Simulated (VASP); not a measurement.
Calculation: PBE GGA, VASP's PBE PAW potentials (set 64) (plane waves; VASP).

VASP ran on this input.

### KPOINTS
```
Automatic mesh
0
Gamma
8 8 8
0 0 0
```

**INCAR**
```
# general
SYSTEM  = AuAl2
PREC    = Accurate
ENCUT   = 480   # plane-wave cut-off (eV)
LREAL   = F
LASPH   = T

# electronic loop
EDIFF   = 1E-7   # SCF stop (eV)
NELM    = 100
ALGO    = Normal   # blocked Davidson
LMAXMIX = 6   # l cut-off of mixed one-centre charges

# smearing
ISMEAR  = 1   # Methfessel-Paxton
SIGMA   = 0.1

# functional
GGA     = PE   # PBE

# ions
IBRION  = 2
NSW     = 30
ISIF    = 2
EDIFFG  = -0.01

# output
LWAVE   = F
LCHARG  = F
```

**POSCAR**
```
AuAl2
1.0
  0.0000000000   3.0733364091   3.0279176444
  3.0279176444   0.0000000000   3.0279176444
  3.0279176444   3.0733364091   0.0000000000
Al Au
2 1
Cartesian
  1.5139588222   1.5366682045   1.5139588222
  4.5418764666   4.6100046137   4.5418764666
  0.0000000000   0.0000000000   0.0000000000
```

POTCAR, in this order: Al Au (PBE.64 set). Program: vasp_std.

Unless said otherwise, spin-orbit coupling is left out, though it shifts the bands of the heavy elements here.

### Question
What does the run give for the energy per atom (σ→0), pressure, band gap (on the k-mesh)?

### Answer

```json
{
 "energy per atom (σ→0)": "-4.008 eV/atom",
 "band gap (on the k-mesh)": "none (metal, semimetal or under 0.01 eV)",
 "pressure": "-15.4 kbar"
}
```

OSZICAR:
```
...
DAV:   7    -0.120509280884E+02    0.73091E-01   -0.30439E-01  1516   0.651E+00    0.183E+00
DAV:   8    -0.120244237246E+02    0.26504E-01   -0.28842E-02  1640   0.131E+00    0.407E-01
DAV:   9    -0.120232527225E+02    0.11710E-02   -0.40765E-03  1604   0.764E-01    0.189E-01
DAV:  10    -0.120234053338E+02   -0.15261E-03   -0.26677E-04  1536   0.133E-01    0.364E-02
DAV:  11    -0.120234009595E+02    0.43743E-05   -0.10263E-05  1700   0.289E-02    0.138E-02
DAV:  12    -0.120234029990E+02   -0.20395E-05   -0.50600E-06  1524   0.155E-02    0.323E-03
DAV:  13    -0.120234030326E+02   -0.33570E-07   -0.22888E-07  1316   0.501E-03
   1 F= -.12023403E+02 E0= -.12023002E+02  d E =-.120234E+02
```

The compound is AuAl2 in the fluorite structure. This cell was strained or had an atom moved on purpose. The electron count is odd and the run is not spin-polarised, which forces a metal.
